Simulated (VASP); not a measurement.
# Ni5C2 in VASP: settings compared

One slab, Ni5C2, is run at these levels: LDA, PBE, PBE+D3(BJ), PBE+D4, PBE+TS; tasks: single point.

All numbers are computed with VASP 6.6.1; they aren't measurements. Logs are shortened: lines on timing, memory, paths and dates and some standing lists are left out, and cuts for length are marked.

**1. The structure**

The cell holds a slab with vacuum, 7 atoms: a = 2.492 Å, b = 2.492 Å, c = 23.256 Å, α = 90.00°, β = 90.00°, γ = 120.00°.

The cell was built by a generator and needn't be a form met in nature.

**2. Single point, LDA, collinear spin, ferromagnetic start**

The input, INCAR:

```
SYSTEM = Ni5C2
PREC = Accurate
ENCUT = 520
EDIFF = 1E-7
ISMEAR = -1
SIGMA = 0.05
LREAL = .FALSE.
LASPH = .TRUE.
NELM = 120
ALGO = Fast
ISIF = 2
LWAVE = .FALSE.
LCHARG = .FALSE.
ISPIN = 2
MAGMOM = 1 1 1 1 1 0 0
LORBIT = 11
LMAXMIX = 4
NBANDS = 42
```

The input, KPOINTS:

```
Automatic mesh
0
G
  12 12 1
  0 0 0
```

The input, POSCAR:

```
Ni5C2
1.0
    2.4920000000      0.0000000000      0.0000000000
   -1.2460000000      2.1581353062      0.0000000000
    0.0000000000      0.0000000000     23.2560000000
Ni C
5 2
Direct
    0.0000000000      0.0000000000      0.2794977640
    0.3333333333      0.6666666667      0.3669590643
    0.6666666667      0.3333333333      0.4544203646
    0.0000000000      0.0000000000      0.5418816649
    0.3333333333      0.6666666667      0.6293429653
    0.3333333333      0.6666666667      0.7205022360
    0.6666666667      0.3333333333      0.7205022360
```

Potentials or basis: VASP PAW LDA potentials, release 64 (Ni, C).

Started as:

```sh
> cat potpaw_LDA.64/Ni/POTCAR potpaw_LDA.64/C/POTCAR > POTCAR
> mpirun -np 1 vasp_std > vasp.out
```

OUTCAR:

```text
SYSTEM = Ni5C2
   PREC = Accurate
   ENCUT = 520
   EDIFF = 1E-7
   ISMEAR = -1
   LREAL = .FALSE.
   LASPH = .TRUE.
   NELM = 120
   ISIF = 2
   ISPIN = 2
   LORBIT = 11

 ion  position               nearest neighbor table
   1  0.000  0.000  0.279-   2 2.49   2 2.49   2 2.49
   2  0.333  0.667  0.367-   3 2.49   1 2.49   3 2.49   1 2.49   1 2.49   3 2.49
   3  0.667  0.333  0.454-   2 2.49   2 2.49   4 2.49   4 2.49   4 2.49   2 2.49
   4  0.000  0.000  0.542-   3 2.49   3 2.49   3 2.49   5 2.49   5 2.49   5 2.49
   5  0.333  0.667  0.629-   6 2.12   4 2.49   4 2.49   4 2.49   7 2.56   7 2.56   7 2.56
   6  0.333  0.667  0.721-   7 1.44   7 1.44   7 1.44   5 2.12
   7  0.667  0.333  0.721-   6 1.44   6 1.44   6 1.44   5 2.56   5 2.56   5 2.56

  LATTYP: Found a hexagonal cell.
 ALAT       =     2.4920000000
 C/A-ratio  =     9.3322632424

  Lattice vectors:

 A1 = (   2.4920000000,   0.0000000000,   0.0000000000)
 A2 = (  -1.2460000000,   2.1581353062,   0.0000000000)
 A3 = (   0.0000000000,   0.0000000000,  23.2560000000)

Analysis of symmetry for initial positions (statically):
=====================================================================
 Subroutine PRICEL returns:
 Original cell was already a primitive cell.

 Routine SETGRP: Setting up the symmetry group for a
 hexagonal supercell.

 Subroutine GETGRP returns: Found  6 space group operations
 (whereof  6 operations were pure point group operations)
 out of a pool of 24 trial point group operations.

The static configuration has the point symmetry C_3v.

Analysis of symmetry for dynamics (positions and initial velocities):
=====================================================================
 Subroutine PRICEL returns:
 Original cell was already a primitive cell.

 Routine SETGRP: Setting up the symmetry group for a
 hexagonal supercell.

 Subroutine GETGRP returns: Found  6 space group operations
 (whereof  6 operations were pure point group operations)
 out of a pool of 24 trial point group operations.

The dynamic configuration has the point symmetry C_3v.

Analysis of structural, dynamic, and magnetic symmetry:
=====================================================================
 Subroutine PRICEL returns:
 Original cell was already a primitive cell.

 Routine SETGRP: Setting up the symmetry group for a
 hexagonal supercell.

 Subroutine GETGRP returns: Found  6 space group operations
 (whereof  6 operations were pure point group operations)
 out of a pool of 24 trial point group operations.

The overall configuration has the point symmetry C_3v.

 Subroutine INISYM returns: Found  6 space group operations
 (whereof  6 operations are pure point group operations),
 and found     1 'primitive' translations

----------------------------------------------------------------------------------------

                                     Primitive cell

  volume of cell :     125.0725

  direct lattice vectors                    reciprocal lattice vectors
     2.492000000  0.000000000  0.000000000     0.401284109  0.231681488  0.000000000
    -1.246000000  2.158135306  0.000000000     0.000000000  0.463362977  0.000000000
     0.000000000  0.000000000 23.256000000     0.000000000  0.000000000  0.042999656

  length of vectors
     2.492000000  2.492000000 23.256000000     0.463362977  0.463362977  0.042999656

  position of ions in fractional coordinates (direct lattice)
     0.000000000  0.000000000  0.279497764
     0.333333333  0.666666667  0.366959064
     0.666666667  0.333333333  0.454420365
     0.000000000  0.000000000  0.541881665
     0.333333333  0.666666667  0.629342965
     0.333333333  0.666666667  0.720502236
     0.666666667  0.333333333  0.720502236

  ion indices of the primitive-cell ions
   primitive index   ion index
                 1           1
                 2           2
                 3           3
                 4           4
                 5           5
                 6           6
                 7           7

----------------------------------------------------------------------------------------

 KPOINTS: Automatic mesh

[... 44 lines left out ...]
   number of dos      NEDOS =    301   number of ions     NIONS =      7
   total plane-waves  NPLWV =  72000
   dimension x,y,z NGX =    20 NGY =   20 NGZ =  180
   dimension x,y,z NGXF=    40 NGYF=   40 NGZF=  360
   ions per type =               5   2
   NGX,Y,Z   is equivalent  to a cutoff of  13.34, 13.34, 12.87 a.u.
   NGXF,Y,Z  is equivalent  to a cutoff of  26.68, 26.68, 25.73 a.u.
 SYSTEM =  Ni5C2
   PREC   = accura    normal or accurate (medium, high low for compatibility)
   ISTART =      0    job   : 0-new  1-cont  2-samecut
   ICHARG =      2    charge: 1-file 2-atom 10-const
   ISPIN  =      2    spin polarized calculation?
   LNONCOLLINEAR =      F non collinear calculations
   LSORBIT =      F    spin-orbit coupling
   LASPH  =      T    aspherical Exc in radial PAW
   ENCUT  =  520.0 eV  38.22 Ry    6.18 a.u.   4.63  4.63 43.24*2*pi/ulx,y,z
   NELM   =    120;   NELMIN=  2; NELMDL= -5     # of ELM steps
   EDIFF  = 0.1E-06   stopping-criterion for ELM
   LREAL  =      F    real-space projection
   EDIFFG = 0.1E-05   stopping-criterion for IOM
   NSW    =      0    number of steps for IOM
   IBRION =     -1    ionic relax: 0-MD 1-quasi-New 2-CG
   NFREE  =      0    steps in history (QN), initial steepest desc. (CG)
   ISIF   =      2    stress and relaxation
   ISYM   =      2    0-nonsym 1-usesym 2-fastsym
   POTIM  = 0.5000    time-step for ionic-motion
   TEBEG  =    0.0;   TEEND  =   0.0 temperature during run
   PSTRESS=    0.0 pullay stress
   NELECT =      58.0000    total number of electrons
   NUPDOWN=      -1.0000    fix difference up-down
   EMIN   =  10.00;   EMAX   =-10.00  energy-range for DOS
   EFERMI =   0.00;   METHOD = LEGACY
   ISMEAR =    -1;   SIGMA  =   0.05  broadening in eV -4-tet -1-fermi 0-gaus
   EFERMI_NEDOS =   21; number of points for ismear=-14 and -15
   IALGO  =     68    algorithm
   IMIX   =      4    mixing-type and parameters
     AMIX     =   0.40;   BMIX     =  1.00
     AMIX_MAG =   1.60;   BMIX_MAG =  1.00
  volume/ion in A,a.u.               =      17.87       120.58
  Fermi-wavevector in a.u.,A,eV,Ry     =   1.267156  2.394579 21.846679  1.605686
  Thomas-Fermi vector in A             =   2.400319
   LORBIT       =     11    0 simple, 1 ext, 2 COOP (PROOUT), +10 PAW based schemes
   GGA     = CA    functional components
   LHFCALC =     F    Hartree Fock is set to
   AEXX    =    0.0000 exact exchange contribution
   IVDW    =     0    specifies the selected vdW correction
   LEPSILON=     F    determine dielectric tensor
   LRPA    =     F    only Hartree local field effects (RPA)
 spin polarized calculation
 RMM-DIIS sequential band-by-band and
  energy-cutoff  :      520.00
  volume of cell :      125.07
 maximum number of plane-waves:      3407
 NGX is ok and might be reduce to    20
   NGX =  9   NGY =  9   NGZ = 87

 number of electron      58.0000002 magnetization       2.7538663

 Free energy of the ion-electron system (eV)
  ---------------------------------------------------
  ext. energy  EPLUGINS =         0.00000000
  ---------------------------------------------------
  free energy    TOTEN  =       -51.44743074 eV

  energy without entropy =      -51.35757895  energy(sigma->0) =      -51.40250484

 E-fermi :   2.7045     XC(G=0):  -7.9376

 val. band max:        2.7024630634   @ k =   0.4167   0.1667   0.0000
 cond. band min:       2.7056987037   @ k =   0.2500   0.1667   0.0000
 fundamental gap:      0.0032356404
 Fermi energy:         2.7044944847

 spin component 1

 k-point     1 :       0.0000    0.0000    0.0000
  band No.  band energies     occupation
      1     -17.5136      1.00000
      2      -6.9452      1.00000
      3      -5.8219      1.00000
      4      -4.7762      1.00000
      5      -3.4222      1.00000
      6      -2.3459      1.00000
[... 825 lines left out ...]
     40      11.0134      0.00000
     41      12.0244      0.00000
 Fermi energy:         2.7044944847

 spin component 2

 k-point     1 :       0.0000    0.0000    0.0000
  band No.  band energies     occupation
      1     -17.4990      1.00000
      2      -6.9207      1.00000
      3      -5.7867      1.00000
      4      -4.7373      1.00000
      5      -3.3543      1.00000
      6      -2.1549      1.00000
[... 825 lines left out ...]
     40      11.1895      0.00000
     41      12.1501      0.00000
 [bands above 41 left out]

------------------------ aborting loop because EDIFF is reached ----------------------------------------

  FORCE on cell =-STRESS in cart. coord.  units (eV):
  Direction    XX          YY          ZZ          XY          YZ          ZX
  --------------------------------------------------------------------------------------
  -------------------------------------------------------------------------------------
  Total       -7.1597583     -7.1597583     -6.3929907      0.0000000     -0.0000000      0.0000000
  in kB      -91.7164464    -91.7164464    -81.8941589      0.0000000     -0.0000000      0.0000000
  external PRESSURE =     -88.4423505 kB  Pullay stress =       0.0000000 kB

 VOLUME and BASIS-vectors are now :
 -----------------------------------------------------------------------------
  energy-cutoff  :      520.00
  volume of cell :      125.07
      direct lattice vectors                 reciprocal lattice vectors
     2.492000000  0.000000000  0.000000000     0.401284109  0.231681488  0.000000000
    -1.246000000  2.158135306  0.000000000     0.000000000  0.463362977  0.000000000
     0.000000000  0.000000000 23.256000000     0.000000000  0.000000000  0.042999656

 POSITION                                       TOTAL-FORCE (eV/Angst)
 -----------------------------------------------------------------------------------
      0.00000      0.00000      6.50000         0.000000     -0.000000      0.740201
     -0.00000      1.43876      8.53400        -0.000000      0.000000     -0.117921
      1.24600      0.71938     10.56800         0.000000      0.000000      0.026377
      0.00000      0.00000     12.60200         0.000000     -0.000000     -0.016965
     -0.00000      1.43876     14.63600         0.000000     -0.000000     -0.163507
     -0.00000      1.43876     16.75600        -0.000000     -0.000000     -0.259372
      1.24600      0.71938     16.75600        -0.000000     -0.000000     -0.208813
 -----------------------------------------------------------------------------------
    total drift:                               -0.000000     -0.000000     -0.000050

  FREE ENERGIE OF THE ION-ELECTRON SYSTEM (eV)
  ---------------------------------------------------
  free  energy   TOTEN  =       -51.4474307371 eV

  energy  without entropy=      -51.3575789488  energy(sigma->0) =      -51.40250484

 total charge

# of ion       s       p       d       tot
------------------------------------------
    1        0.486   0.374   8.318   9.179
    2        0.491   0.488   8.323   9.302
    3        0.496   0.491   8.324   9.310
    4        0.494   0.494   8.320   9.308
    5        0.464   0.469   8.406   9.339
    6        0.841   1.792   0.000   2.633
    7        0.846   1.754   0.000   2.600
--------------------------------------------------
tot          4.118   5.862  41.691  51.671

 magnetization (x)

# of ion       s       p       d       tot
------------------------------------------
    1       -0.006  -0.017   0.612   0.589
    2       -0.007  -0.018   0.641   0.616
    3       -0.005  -0.018   0.591   0.568
    4       -0.005  -0.015   0.551   0.531
    5       -0.005  -0.014   0.480   0.461
    6       -0.001  -0.011   0.000  -0.012
    7        0.002   0.024   0.000   0.026
--------------------------------------------------
tot         -0.027  -0.069   2.876   2.780
```

It took 21 min on 1 thread of AMD EPYC 7R43 (Zen 3), shared host; peak memory 0.26 GiB.

What came out:

| Property | Result |
| --- | --- |
| Free energy | -51.4474 eV |
| Largest force | 0.740 eV/Å |
| Band gap on the k mesh | none (metal or under the smearing width) |
| Net moment | 2.75 μB per cell |
| Site moments | Ni +0.59, +0.62, +0.57, +0.53, +0.46; C -0.01, +0.03 μB |
| Valence electrons inside the program's atomic spheres | Ni 9.18, 9.30, 9.31, 9.34; C 2.63, 2.60 |

Forces on the atoms (eV/Å):
```
Ni   0.000  0.000  0.740
Ni   0.000  0.000 -0.118
Ni   0.000  0.000  0.026
Ni   0.000  0.000 -0.017
Ni   0.000  0.000 -0.164
C    0.000  0.000 -0.259
C    0.000  0.000 -0.209
```

Levels at points of the mesh, in eV from the Fermi level:
Spin up:
```
           k point  band 26  band 27  band 28  band 29  band 30  band 31  band 32  band 33  band 34  band 35
(0.00, 0.00, 0.00)    -1.13    -1.13    -0.94    -0.94    -0.66    -0.66    -0.51    -0.51    -0.06     2.39
(0.50, 0.00, 0.00)    -0.41    -0.38    -0.31    -0.26    -0.02     1.03     1.93     2.44     2.61     3.29
```
Spin down:
```tsv
k point	band 23	band 24	band 25	band 26	band 27	band 28	band 29	band 30	band 31	band 32
(0.00, 0.00, 0.00)	-1.38	-0.67	-0.67	-0.62	-0.62	-0.42	-0.42	-0.11	-0.11	0.01
(0.50, 0.00, 0.00)	0.04	0.07	0.14	0.17	0.22	0.27	0.33	0.38	1.28	2.20
```

[end of part 1 of 2]
